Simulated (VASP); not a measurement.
Computed with PBE GGA, VASP's PBE PAW potentials (set 64) (plane waves; VASP).

A VASP calculation is set up with these files.

**INCAR**
```
! general
SYSTEM   =  Rb(111) slab
PREC     =  Normal
ENCUT    =  400
LREAL    =  .FALSE.
LASPH    =  .TRUE.

! electronic loop
EDIFF    =  1E-5
NELM     =  100
NELMIN   =  4
ALGO     =  Normal
LMAXMIX  =  4

! smearing
ISMEAR   =  1
SIGMA    =  0.1

! functional
GGA      =  PE

! ions
IBRION   =  2
NSW      =  50
ISIF     =  2
EDIFFG   =  -0.03

! output
LWAVE    =  .TRUE.
LCHARG   =  .FALSE.

! other
LDIPOL   =  .TRUE.
IDIPOL   =  3
DIPOL    =  0.5 0.5 0.5
```

**KPOINTS**
```
Automatic mesh
0
Gamma
4 4 1
0 0 0
```

### POSCAR
```
Rb(111) slab
1.0
  8.0219660809   0.0000000000   0.0000000000
 -4.0109825384   6.9472265689   0.0000000000
  0.0000000000   0.0000000000  24.8842940817
Rb
6
Cartesian
 -0.0000036763   4.6314866950   8.3484567058
  0.0000000000   0.0000000000   9.9859427935
  4.0109872188   2.3157398739  11.6234039970
 -0.0000036763   4.6314866950  13.2608900847
  0.0000000000   0.0000000000  14.8983512882
  4.0109872188   2.3157398739  16.5358373759
```

POTCAR, in this order: Rb_sv (PBE.64 set). Program: vasp_std.

Task: What will the output report for the number of irreducible k-points (NKPTS), largest plane-wave count, number of space-group operations, FFT grid (NGX, NGY, NGZ)?

Result: 
| Property | Value |
|---|---|
| number of irreducible k-points (NKPTS) | 4 |
| largest plane-wave count | 25243 |
| number of space-group operations | 12 |
| FFT grid (NGX, NGY, NGZ) | 40 × 40 × 126 |

The cell is a thin slab with vacuum, built from Rb (bcc): (111) face.
